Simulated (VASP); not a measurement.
OSZICAR of a VASP run on BaTiO₃ (tetragonal perovskite):

File OSZICAR:
```
...
RMM:   6    -0.370247954153E+00    0.44672E-05   -0.12372E-04 10016   0.303E-02    0.213E-03
RMM:   7    -0.370236569942E+00    0.11384E-04   -0.73210E-05  9978   0.182E-02    0.137E-03
RMM:   8    -0.370241239337E+00   -0.46694E-05   -0.93857E-06  9928   0.114E-02    0.582E-04
RMM:   9    -0.370241679726E+00   -0.44039E-06   -0.59398E-06 10041   0.774E-03    0.402E-04
RMM:  10    -0.370243122922E+00   -0.14432E-05   -0.25655E-05  9855   0.557E-03    0.273E-04
RMM:  11    -0.370245132073E+00   -0.20092E-05   -0.11022E-05 10137   0.389E-03    0.222E-04
RMM:  12    -0.370246307886E+00   -0.11758E-05   -0.11943E-05 10061   0.281E-03    0.189E-04
RMM:  13    -0.370248416959E+00   -0.21091E-05   -0.51194E-06  9159   0.224E-03    0.997E-05
RMM:  14    -0.370248468979E+00   -0.52019E-07   -0.47262E-06  9341   0.165E-03    0.581E-05
RMM:  15    -0.370248698562E+00   -0.22958E-06   -0.15935E-06 10429   0.123E-03    0.706E-05
RMM:  16    -0.370248708585E+00   -0.10023E-07   -0.15745E-06  9649   0.944E-04    0.111E-04
RMM:  17    -0.370248874705E+00   -0.16612E-06    0.27675E-07  9112   0.768E-04    0.747E-05
RMM:  18    -0.370248992493E+00   -0.11779E-06   -0.11562E-06  9696   0.602E-04    0.632E-05
RMM:  19    -0.370249124167E+00   -0.13167E-06   -0.20562E-07  9438   0.482E-04    0.555E-05
RMM:  20    -0.370249171746E+00   -0.47579E-07   -0.10330E-06 10344   0.386E-04    0.572E-05
RMM:  21    -0.370249143012E+00    0.28734E-07   -0.71094E-08  9140   0.317E-04    0.662E-05
 Linear response progress:
  Degree of freedom:   6/  9
       N       E                     dE             d eps       ncg     rms          rms(c)
RMM:   1    -0.395399115554E+00   -0.39540E+00    0.11907E-01  4201   0.381E+00
RMM:   2    -0.370852085189E+00    0.24547E-01   -0.28637E-02  3499   0.101E+00    0.380E-01
RMM:   3    -0.372647728738E+00   -0.17956E-02   -0.79877E-03  3488   0.536E-01    0.303E-01
RMM:   4    -0.373462177873E+00   -0.81445E-03   -0.35371E-03  3679   0.315E-01    0.158E-01
RMM:   5    -0.374797841733E+00   -0.13357E-02   -0.11775E-03  3845   0.185E-01    0.470E-02
RMM:   6    -0.374976624018E+00   -0.17878E-03   -0.49824E-04  4367   0.915E-02    0.253E-02
RMM:   7    -0.374970477755E+00    0.61463E-05   -0.95254E-05  4281   0.473E-02    0.121E-02
RMM:   8    -0.374956834165E+00    0.13644E-04   -0.38292E-05  4144   0.269E-02    0.359E-03
RMM:   9    -0.374968248903E+00   -0.11415E-04   -0.23093E-05  4471   0.135E-02    0.231E-03
RMM:  10    -0.374970948419E+00   -0.26995E-05   -0.16230E-05  4364   0.712E-03    0.851E-04
RMM:  11    -0.374976093040E+00   -0.51446E-05   -0.11942E-05  4398   0.399E-03    0.318E-04
RMM:  12    -0.374975724766E+00    0.36827E-06   -0.10616E-05  4406   0.215E-03    0.192E-04
RMM:  13    -0.374975496493E+00    0.22827E-06   -0.52684E-06  4614   0.119E-03    0.154E-04
RMM:  14    -0.374975519026E+00   -0.22533E-07   -0.36868E-06  4430   0.689E-04    0.748E-05
RMM:  15    -0.374975674407E+00   -0.15538E-06   -0.20290E-06  4426   0.410E-04    0.707E-05
RMM:  16    -0.374975693693E+00   -0.19286E-07   -0.10383E-06  4433   0.257E-04    0.239E-05
RMM:  17    -0.374975734665E+00   -0.40972E-07   -0.80435E-07  4683   0.150E-04    0.130E-05
RMM:  18    -0.374975724413E+00    0.10253E-07   -0.38252E-07  4671   0.841E-05    0.125E-05
RMM:  19    -0.374975728499E+00   -0.40870E-08   -0.22427E-07  4466   0.543E-05    0.108E-05
RMM:  20    -0.374975728678E+00   -0.17862E-09   -0.88013E-08  4390   0.351E-05    0.123E-05
 Linear response progress:
  Degree of freedom:   7/  9
       N       E                     dE             d eps       ncg     rms          rms(c)
RMM:   1    -0.379942748732E+00   -0.37994E+00    0.25280E-01  9220   0.340E+00
RMM:   2    -0.369996258308E+00    0.99465E-02   -0.20462E-02  7741   0.830E-01    0.172E-01
RMM:   3    -0.372519826364E+00   -0.25236E-02   -0.73040E-03  8427   0.345E-01    0.932E-02
RMM:   4    -0.374574223510E+00   -0.20544E-02   -0.24634E-03  8514   0.221E-01    0.323E-02
RMM:   5    -0.374992181082E+00   -0.41796E-03   -0.50724E-04  9906   0.901E-02    0.908E-03
RMM:   6    -0.374997142751E+00   -0.49617E-05   -0.10672E-04 10023   0.370E-02    0.412E-03
RMM:   7    -0.374964711937E+00    0.32431E-04   -0.23587E-05  9540   0.184E-02    0.143E-03
RMM:   8    -0.374961030620E+00    0.36813E-05   -0.15857E-05  9816   0.950E-03    0.581E-04
RMM:   9    -0.374964316762E+00   -0.32861E-05   -0.25091E-05  9875   0.479E-03    0.432E-04
RMM:  10    -0.374964454478E+00   -0.13772E-06   -0.14159E-05 10104   0.255E-03    0.159E-04
RMM:  11    -0.374963319264E+00    0.11352E-05   -0.95510E-06 10164   0.138E-03    0.424E-05
RMM:  12    -0.374962899656E+00    0.41961E-06   -0.57359E-06 10359   0.746E-04    0.488E-05
RMM:  13    -0.374962847554E+00    0.52101E-07   -0.30497E-06 10003   0.421E-04    0.267E-05
RMM:  14    -0.374962659981E+00    0.18757E-06   -0.18896E-06  9991   0.249E-04    0.746E-06
RMM:  15    -0.374962695089E+00   -0.35108E-07   -0.12242E-06 10161   0.145E-04    0.161E-05
RMM:  16    -0.374962702494E+00   -0.74053E-08   -0.53809E-07  9818   0.861E-05    0.784E-06
RMM:  17    -0.374962692803E+00    0.96916E-08   -0.43946E-07 10369   0.525E-05    0.384E-06
RMM:  18    -0.374962706845E+00   -0.14042E-07   -0.25201E-07  9537   0.320E-05    0.909E-06
RMM:  19    -0.374962706697E+00    0.14743E-09   -0.13358E-07  8849   0.249E-05    0.738E-07
RMM:  20    -0.374962699070E+00    0.76271E-08   -0.11601E-07  9928   0.145E-05    0.708E-07
RMM:  21    -0.374962699662E+00   -0.59173E-09   -0.63788E-08  8511   0.949E-06    0.616E-07
 Linear response progress:
  Degree of freedom:   8/  9
       N       E                     dE             d eps       ncg     rms          rms(c)
RMM:   1    -0.374098665422E+00   -0.37410E+00    0.22229E-01  8286   0.296E+00
RMM:   2    -0.366793711014E+00    0.73050E-02   -0.19464E-02  7593   0.528E-01    0.105E-01
RMM:   3    -0.368479500996E+00   -0.16858E-02   -0.34720E-03  8269   0.204E-01    0.534E-02
RMM:   4    -0.370102494195E+00   -0.16230E-02   -0.95354E-04  7947   0.131E-01    0.178E-02
RMM:   5    -0.370242489553E+00   -0.14000E-03   -0.26440E-04  9573   0.517E-02    0.619E-03
RMM:   6    -0.370273409192E+00   -0.30920E-04   -0.89757E-05  9839   0.263E-02    0.194E-03
RMM:   7    -0.370255532482E+00    0.17877E-04   -0.47383E-05  9766   0.154E-02    0.113E-03
RMM:   8    -0.370262980264E+00   -0.74478E-05   -0.10825E-06  9859   0.960E-03    0.550E-04
RMM:   9    -0.370265390940E+00   -0.24107E-05    0.10368E-06  9903   0.637E-03    0.352E-04
RMM:  10    -0.370266891743E+00   -0.15008E-05    0.11289E-05  9660   0.448E-03    0.101E-04
RMM:  11    -0.370268459112E+00   -0.15674E-05    0.11359E-06 10475   0.305E-03    0.986E-05
RMM:  12    -0.370269889525E+00   -0.14304E-05    0.55942E-06  9408   0.223E-03    0.589E-05
RMM:  13    -0.370270655863E+00   -0.76634E-06    0.79561E-07  9711   0.163E-03    0.426E-05
RMM:  14    -0.370270257468E+00    0.39839E-06    0.21132E-06  9146   0.125E-03    0.645E-05
RMM:  15    -0.370270333870E+00   -0.76401E-07    0.92493E-07 10380   0.899E-04    0.826E-05
RMM:  16    -0.370270425813E+00   -0.91944E-07    0.12910E-06 10060   0.681E-04    0.969E-05
RMM:  17    -0.370270536094E+00   -0.11028E-06    0.10341E-06  9148   0.534E-04    0.917E-05
RMM:  18    -0.370270516339E+00    0.19754E-07    0.76845E-07  9562   0.419E-04    0.106E-04
RMM:  19    -0.370270537493E+00   -0.21154E-07    0.32918E-07  9868   0.332E-04    0.110E-04
 Linear response progress:
  Degree of freedom:   9/  9
       N       E                     dE             d eps       ncg     rms          rms(c)
RMM:   1    -0.376147276110E+00   -0.37615E+00    0.20569E-01  6219   0.300E+00
RMM:   2    -0.367668697023E+00    0.84786E-02   -0.21720E-02  5706   0.621E-01    0.118E-01
RMM:   3    -0.369356859772E+00   -0.16882E-02   -0.35498E-03  5983   0.209E-01    0.609E-02
RMM:   4    -0.370945452394E+00   -0.15886E-02   -0.10071E-03  5970   0.140E-01    0.197E-02
RMM:   5    -0.371068289437E+00   -0.12284E-03   -0.26733E-04  6895   0.531E-02    0.128E-02
RMM:   6    -0.371105723200E+00   -0.37434E-04   -0.96435E-05  6708   0.327E-02    0.440E-03
RMM:   7    -0.371109045216E+00   -0.33220E-05   -0.58815E-05  7214   0.193E-02    0.203E-03
RMM:   8    -0.371113899607E+00   -0.48544E-05   -0.14859E-05  7257   0.117E-02    0.139E-03
RMM:   9    -0.371108022267E+00    0.58773E-05   -0.85948E-06  6922   0.803E-03    0.448E-04
RMM:  10    -0.371110002490E+00   -0.19802E-05   -0.73490E-06  7429   0.546E-03    0.295E-04
RMM:  11    -0.371111084508E+00   -0.10820E-05    0.21852E-06  7014   0.383E-03    0.133E-04
RMM:  12    -0.371112142278E+00   -0.10578E-05   -0.40939E-06  7195   0.282E-03    0.746E-05
RMM:  13    -0.371112103292E+00    0.38986E-07   -0.22761E-06  7125   0.211E-03    0.854E-05
RMM:  14    -0.371112750182E+00   -0.64689E-06   -0.28256E-06  7069   0.163E-03    0.477E-05
RMM:  15    -0.371112968202E+00   -0.21802E-06   -0.20860E-06  7529   0.125E-03    0.486E-05
RMM:  16    -0.371113231365E+00   -0.26316E-06   -0.11882E-06  7304   0.982E-04    0.523E-05
RMM:  17    -0.371112814974E+00    0.41639E-06   -0.19072E-06  6526   0.832E-04    0.129E-04
RMM:  18    -0.371113493407E+00   -0.67843E-06   -0.13082E-06  6496   0.716E-04    0.493E-05
RMM:  19    -0.371113550728E+00   -0.57321E-07   -0.14590E-06  7311   0.543E-04    0.450E-05
RMM:  20    -0.371113651500E+00   -0.10077E-06   -0.44982E-07  6982   0.444E-04    0.407E-05
RMM:  21    -0.371113675999E+00   -0.24499E-07   -0.10524E-06  7539   0.375E-04    0.449E-05
 Linear response finished
```

Question: Which electronic solver shows in the log?

Answer: It is RMM-DIIS, here as the solver of the linear response. It doesn't tell the ALGO of the ground-state run: the INCAR had ALGO = Normal, which stands for blocked Davidson.

Question: Is the last energy in the log the total energy of the crystal?

Answer: No. It belongs to the linear response to a displacement of the atoms. The total energy comes from the ground-state run before it, which isn't in this part of the log. The run had EDIFF = 1E-8, NELM = 100 (PBE GGA, plane waves, VASP's PBE PAW potentials (set 64)).

The compound is BaTiO3 in the tetragonal perovskite structure. It was relaxed first.
